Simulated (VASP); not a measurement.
# LaIn5Rh (P4/mmm) in VASP: single point with r2SCAN

Aim: the single point of LaIn5Rh with r2SCAN.

Everything below comes from runs of VASP 6.6.1. Logs are shortened: lines on timing, memory, paths and dates and some standing lists are left out, and cuts for length are marked.

## 1. The cell of the first run

The structure is tetragonal, space group P4/mmm (No. 123). Conventional cell: a = 4.645 Å, b = 4.645 Å, c = 7.571 Å, α = 90.00°, β = 90.00°, γ = 90.00°. Within 3.6 Å of In (site symmetry 2mm) lie 2 Rh at 2.75 Å and 7 In at 2.95 to 3.28 Å and 2 La at 3.28 Å. In (site symmetry 4/mmm) has 8 In at 3.28 Å and 4 La at 3.28 Å within 4.3 Å. Within 3.6 Å of Rh (site symmetry 4/mmm) lie 8 In at 2.75 Å. La (site symmetry 4/mmm) has 12 In at 3.28 Å and 2 Rh at 3.79 Å within 4.3 Å.

## 2. Single point, r2SCAN

Input file POSCAR:

```
LaIn5Rh
1.0
    4.6451411400      0.0000000000      0.0000000000
    0.0000000000      4.6451411400      0.0000000000
    0.0000000000      0.0000000000      7.5709563000
In Rh La
5 1 1
Direct
    0.0000000000      0.5000000000      0.3051000000
    0.5000000000      0.0000000000      0.3051000000
    0.0000000000      0.5000000000      0.6949000000
    0.5000000000      0.0000000000      0.6949000000
    0.5000000000      0.5000000000      0.0000000000
    0.0000000000      0.0000000000      0.5000000000
    0.0000000000      0.0000000000      0.0000000000
```

Input file INCAR.step1:

```
SYSTEM = LaIn5Rh
ALGO = Normal
EDIFF = 1E-4
ENCUT = 520
GGA = PE
ISMEAR = -1
LASPH = .True.
LCHARG = .False.
LREAL = .False.
LWAVE = .True.
NBANDS = 54
NELM = 80
PREC = Accurate
SIGMA = 0.1
```

Input file INCAR.step2:

```
SYSTEM = LaIn5Rh
ALGO = Normal
EDIFF = 1E-6
ENCUT = 520
ISIF = 2
ISMEAR = -1
ISTART = 1
LASPH = .True.
LCHARG = .False.
LMIXTAU = .True.
LREAL = .False.
LWAVE = .False.
METAGGA = R2SCAN
NBANDS = 54
NELM = 80
PREC = Accurate
SIGMA = 0.1
```

Input file KPOINTS:

```
k-points
0
Gamma
  7 7 5
  0 0 0
```

Potentials or basis: VASP PAW PBE potentials, release 64 (In_d, Rh_pv, La).

The run is started by

```bash
$ cat potpaw_PBE.64/In_d/POTCAR potpaw_PBE.64/Rh_pv/POTCAR potpaw_PBE.64/La/POTCAR > POTCAR
$ cp INCAR.step1 INCAR
$ mpirun -np 1 vasp_std > vasp.out
$ cp INCAR.step2 INCAR
$ mpirun -np 1 vasp_std > vasp.out
```

OUTCAR:

```text
SYSTEM = LaIn5Rh
   EDIFF = 1E-6
   ENCUT = 520
   ISIF = 2
   ISMEAR = -1
   ISTART = 1
   LASPH = .True.
   LREAL = .False.
   METAGGA = R2SCAN
   NELM = 80
   PREC = Accurate

 ion  position               nearest neighbor table
   1  0.000  0.500  0.305-   6 2.75   6 2.75   3 2.95   7 3.28   5 3.28   7 3.28   5 3.28   2 3.28
                             2 3.28   2 3.28   2 3.28
   2  0.500  0.000  0.305-   6 2.75   6 2.75   4 2.95   7 3.28   5 3.28   5 3.28   7 3.28   1 3.28
                             1 3.28   1 3.28   1 3.28
   3  0.000  0.500  0.695-   6 2.75   6 2.75   1 2.95   7 3.28   5 3.28   7 3.28   5 3.28   4 3.28
                             4 3.28   4 3.28   4 3.28
   4  0.500  0.000  0.695-   6 2.75   6 2.75   2 2.95   7 3.28   5 3.28   5 3.28   7 3.28   3 3.28
                             3 3.28   3 3.28   3 3.28
   5  0.500  0.500  0.000-   1 3.28   2 3.28   3 3.28   4 3.28   2 3.28   4 3.28   1 3.28   3 3.28
                             7 3.28   7 3.28   7 3.28   7 3.28
   6  0.000  0.000  0.500-   1 2.75   2 2.75   3 2.75   4 2.75   1 2.75   3 2.75   2 2.75   4 2.75

   7  0.000  0.000  0.000-   1 3.28   2 3.28   3 3.28   4 3.28   1 3.28   3 3.28   2 3.28   4 3.28
                             5 3.28   5 3.28   5 3.28   5 3.28

  LATTYP: Found a simple tetragonal cell.
 ALAT       =     4.6451411400
 C/A-ratio  =     1.6298657181

  Lattice vectors:

 A1 = (   4.6451411400,   0.0000000000,   0.0000000000)
 A2 = (   0.0000000000,   4.6451411400,   0.0000000000)
 A3 = (   0.0000000000,   0.0000000000,   7.5709563000)

Analysis of symmetry for initial positions (statically):
=====================================================================
 Subroutine PRICEL returns:
 Original cell was already a primitive cell.

 Routine SETGRP: Setting up the symmetry group for a
 simple tetragonal supercell.

 Subroutine GETGRP returns: Found 16 space group operations
 (whereof 16 operations were pure point group operations)
 out of a pool of 16 trial point group operations.

The static configuration has the point symmetry D_4h.

Analysis of symmetry for dynamics (positions and initial velocities):
=====================================================================
 Subroutine PRICEL returns:
 Original cell was already a primitive cell.

 Routine SETGRP: Setting up the symmetry group for a
 simple tetragonal supercell.

 Subroutine GETGRP returns: Found 16 space group operations
 (whereof 16 operations were pure point group operations)
 out of a pool of 16 trial point group operations.

The dynamic configuration has the point symmetry D_4h.

 Subroutine INISYM returns: Found 16 space group operations
 (whereof 16 operations are pure point group operations),
 and found     1 'primitive' translations

----------------------------------------------------------------------------------------

                                     Primitive cell

  volume of cell :     163.3611

  direct lattice vectors                    reciprocal lattice vectors
     4.645141140  0.000000000  0.000000000     0.215278712  0.000000000  0.000000000
     0.000000000  4.645141140  0.000000000     0.000000000  0.215278712  0.000000000
     0.000000000  0.000000000  7.570956300     0.000000000  0.000000000  0.132083710

  length of vectors
     4.645141140  4.645141140  7.570956300     0.215278712  0.215278712  0.132083710

  position of ions in fractional coordinates (direct lattice)
     0.000000000  0.500000000  0.305100000
     0.500000000  0.000000000  0.305100000
     0.000000000  0.500000000  0.694900000
     0.500000000  0.000000000  0.694900000
     0.500000000  0.500000000  0.000000000
     0.000000000  0.000000000  0.500000000
     0.000000000  0.000000000  0.000000000

  ion indices of the primitive-cell ions
   primitive index   ion index
                 1           1
                 2           2
                 3           3
                 4           4
                 5           5
                 6           6
                 7           7

----------------------------------------------------------------------------------------

 KPOINTS: k-points

Automatic generation of k-mesh.
 Grid dimensions read from file:
 generate k-points for:    7    7    5

 Generating k-lattice:

  Cartesian coordinates                     Fractional coordinates (reciprocal lattice)
     0.030754102  0.000000000  0.000000000     0.142857143  0.000000000  0.000000000
     0.000000000  0.030754102  0.000000000     0.000000000  0.142857143  0.000000000
     0.000000000  0.000000000  0.026416742     0.000000000  0.000000000  0.200000000

  Length of vectors
     0.030754102  0.030754102  0.026416742

  Shift w.r.t. Gamma in fractional coordinates (k-lattice)
     0.000000000  0.000000000  0.000000000

 Subroutine IBZKPT returns following result:
 ===========================================

 Found     30 irreducible k-points:

 Following reciprocal coordinates:
            Coordinates               Weight
  0.000000  0.000000  0.000000      1.000000
  0.142857  0.000000  0.000000      4.000000
  0.285714  0.000000  0.000000      4.000000
  0.428571  0.000000  0.000000      4.000000
  0.142857  0.142857  0.000000      4.000000
  0.285714  0.142857  0.000000      8.000000
[... 16 lines left out ...]
  0.285714  0.000000  0.400000      8.000000
  0.428571  0.000000  0.400000      8.000000
 [... further k-points ...]
   k-points           NKPTS =     30   k-points in BZ     NKDIM =     30   number of bands    NBANDS=     54
   number of dos      NEDOS =    301   number of ions     NIONS =      7
   total plane-waves  NPLWV =  72576
   dimension x,y,z NGX =    36 NGY =   36 NGZ =   56
   dimension x,y,z NGXF=    72 NGYF=   72 NGZF=  112
   ions per type =               5   1   1
   NGX,Y,Z   is equivalent  to a cutoff of  12.88, 12.88, 12.30 a.u.
   NGXF,Y,Z  is equivalent  to a cutoff of  25.77, 25.77, 24.59 a.u.
 SYSTEM =  LaIn5Rh
   PREC   = accura    normal or accurate (medium, high low for compatibility)
   ISTART =      1    job   : 0-new  1-cont  2-samecut
   ICHARG =      0    charge: 1-file 2-atom 10-const
   ISPIN  =      1    spin polarized calculation?
   LNONCOLLINEAR =      F non collinear calculations
   LSORBIT =      F    spin-orbit coupling
   LASPH  =      T    aspherical Exc in radial PAW
   ENCUT  =  520.0 eV  38.22 Ry    6.18 a.u.   8.64  8.64 14.08*2*pi/ulx,y,z
   NELM   =     80;   NELMIN=  2; NELMDL=  0     # of ELM steps
   EDIFF  = 0.1E-05   stopping-criterion for ELM
   LREAL  =      F    real-space projection
   EDIFFG = 0.1E-04   stopping-criterion for IOM
   NSW    =      0    number of steps for IOM
   IBRION =     -1    ionic relax: 0-MD 1-quasi-New 2-CG
   NFREE  =      0    steps in history (QN), initial steepest desc. (CG)
   ISIF   =      2    stress and relaxation
   ISYM   =      2    0-nonsym 1-usesym 2-fastsym
   POTIM  = 0.5000    time-step for ionic-motion
   TEBEG  =    0.0;   TEEND  =   0.0 temperature during run
   PSTRESS=    0.0 pullay stress
   NELECT =      91.0000    total number of electrons
   NUPDOWN=      -1.0000    fix difference up-down
   EMIN   =  10.00;   EMAX   =-10.00  energy-range for DOS
   EFERMI =   0.00;   METHOD = LEGACY
   ISMEAR =    -1;   SIGMA  =   0.10  broadening in eV -4-tet -1-fermi 0-gaus
   EFERMI_NEDOS =   21; number of points for ismear=-14 and -15
   IALGO  =     38    algorithm
   IMIX   =      4    mixing-type and parameters
     AMIX     =   0.40;   BMIX     =  1.00
     AMIX_MAG =   1.60;   BMIX_MAG =  1.00
  volume/ion in A,a.u.               =      23.34       157.49
  Fermi-wavevector in a.u.,A,eV,Ry     =   1.347015  2.545489 24.687084  1.814449
  Thomas-Fermi vector in A             =   2.474800
   LORBIT       =      0    0 simple, 1 ext, 2 COOP (PROOUT), +10 PAW based schemes
   METAGGA = R2SCAN    functional components
   LHFCALC =     F    Hartree Fock is set to
   AEXX    =    0.0000 exact exchange contribution
   IVDW    =     0    specifies the selected vdW correction
   LEPSILON=     F    determine dielectric tensor
   LRPA    =     F    only Hartree local field effects (RPA)
 non-spin polarized calculation
  energy-cutoff  :      520.00
  volume of cell :      163.36
 maximum number of plane-waves:      4469
 NGX is ok and might be reduce to    36
   NGX = 17   NGY = 17   NGZ = 29

 number of electron      90.9999967 magnetization

 Free energy of the ion-electron system (eV)
  ---------------------------------------------------
  ext. energy  EPLUGINS =         0.00000000
  ---------------------------------------------------
  free energy    TOTEN  =      -170.79032443 eV

  energy without entropy =     -170.71004703  energy(sigma->0) =     -170.75018573

 E-fermi :   8.9376     XC(G=0): -11.7290

 val. band max:        8.9288174982   @ k =   0.2857   0.2857   0.4000
 cond. band min:       8.9891362728   @ k =   0.2857   0.0000   0.2000
 fundamental gap:      0.0603187746
 Fermi energy:         8.9375755267

 k-point     1 :       0.0000    0.0000    0.0000
  band No.  band energies     occupation
      1     -38.5376      2.00000
      2     -38.5376      2.00000
      3     -38.4905      2.00000
      4     -24.7324      2.00000
      5      -8.3053      2.00000
      6      -8.1982      2.00000
[... 46 lines left out ...]
     53      11.5748      0.00000
     54      11.7762      0.00000

 k-point     2 :       0.1429    0.0000    0.0000
  band No.  band energies     occupation
      1     -38.5377      2.00000
      2     -38.5376      2.00000
      3     -38.4905      2.00000
      4     -24.7311      2.00000
      5      -8.3059      2.00000
      6      -8.2403      2.00000
[... 46 lines left out ...]
     53      11.5942      0.00000
     54      11.7729      0.00000

 k-point     3 :       0.2857    0.0000    0.0000
  band No.  band energies     occupation
      1     -38.5380      2.00000
      2     -38.5376      2.00000
      3     -38.4904      2.00000
      4     -24.7280      2.00000
      5      -8.3312      2.00000
      6      -8.3069      2.00000
[... 46 lines left out ...]
     53      11.6822      0.00000
     54      11.7927      0.00000
[... 1084 lines left out ...]
 k-point    23 :       0.2857    0.0000    0.4000
  band No.  band energies     occupation
      1     -38.5380      2.00000
      2     -38.5376      2.00000
      3     -38.4904      2.00000
      4     -24.7280      2.00000
      5      -8.3268      2.00000
      6      -8.3143      2.00000
[... 46 lines left out ...]
     53      11.6853      0.00000
     54      11.7954      0.00000

 k-point    24 :       0.4286    0.0000    0.4000
  band No.  band energies     occupation
      1     -38.5382      2.00000
      2     -38.5376      2.00000
      3     -38.4903      2.00000
      4     -24.7256      2.00000
      5      -8.3968      2.00000
      6      -8.3145      2.00000
[... 46 lines left out ...]
     53      11.7068      0.00000
     54      11.7526      0.00000

 [... further k-points ...]

------------------------ aborting loop because EDIFF is reached ----------------------------------------

  FORCE on cell =-STRESS in cart. coord.  units (eV):
  Direction    XX          YY          ZZ          XY          YZ          ZX
  --------------------------------------------------------------------------------------
  -------------------------------------------------------------------------------------
  Total        3.0313824      3.0313824      2.5197029      0.0000000      0.0000000      0.0000000
  in kB       29.7305362     29.7305362     24.7121965      0.0000000      0.0000000      0.0000000
  external PRESSURE =      28.0577563 kB  Pullay stress =       0.0000000 kB

 VOLUME and BASIS-vectors are now :
 -----------------------------------------------------------------------------
  energy-cutoff  :      520.00
  volume of cell :      163.36
      direct lattice vectors                 reciprocal lattice vectors
     4.645141140  0.000000000  0.000000000     0.215278712  0.000000000  0.000000000
     0.000000000  4.645141140  0.000000000     0.000000000  0.215278712  0.000000000
     0.000000000  0.000000000  7.570956300     0.000000000  0.000000000  0.132083710

 POSITION                                       TOTAL-FORCE (eV/Angst)
 -----------------------------------------------------------------------------------
      0.00000      2.32257      2.30990         0.000000     -0.000000      0.162411
      2.32257      0.00000      2.30990        -0.000000     -0.000000      0.162411
      0.00000      2.32257      5.26106        -0.000000     -0.000000     -0.162411
      2.32257      0.00000      5.26106        -0.000000      0.000000     -0.162411
      2.32257      2.32257      0.00000        -0.000000     -0.000000     -0.000000
      0.00000      0.00000      3.78548        -0.000000     -0.000000     -0.000000
      0.00000      0.00000      0.00000        -0.000000     -0.000000     -0.000000
 -----------------------------------------------------------------------------------
    total drift:                               -0.000000      0.000000      0.000000

  FREE ENERGIE OF THE ION-ELECTRON SYSTEM (eV)
  ---------------------------------------------------
  free  energy   TOTEN  =      -170.7903244257 eV

  energy  without entropy=     -170.7100470260  energy(sigma->0) =     -170.75018573
```

Wall time 17 min (1 thread of Intel Xeon Platinum 8488C (Sapphire Rapids), shared host); peak memory 0.45 GiB.

What came out:

```yaml
Free_energy: -170.7903 eV
Pressure: 2.8 GPa
Largest_force: 0.162 eV/Å
Band_gap_on_the_k_mesh: zero (an odd number of electrons rules out a gap without spin polarisation)
```

Forces on the atoms (eV/Å):
```
In   0.000  0.000  0.162
In   0.000  0.000  0.162
In   0.000  0.000 -0.162
In   0.000  0.000 -0.162
In   0.000  0.000  0.000
Rh   0.000  0.000  0.000
La   0.000  0.000  0.000
```

Stress tensor (GPa, compression positive):
```
2.97 0.00 0.00
0.00 2.97 0.00
0.00 0.00 2.47
```

Levels at points of the mesh, in eV from the Fermi level:
```tsv
k point	band 43	band 44	band 45	band 46	band 47	band 48
(0.00, 0.00, 0.00)	-1.59	-0.84	0.68	0.68	1.17	1.53
```

Caveat: the PAW data sets were made with another functional, which shifts forces and pressure a little; spin-orbit coupling is left out, which moves the levels of the heavy elements.

The gap in the log of VASP goes by the Fermi energy; the results here count the filled bands.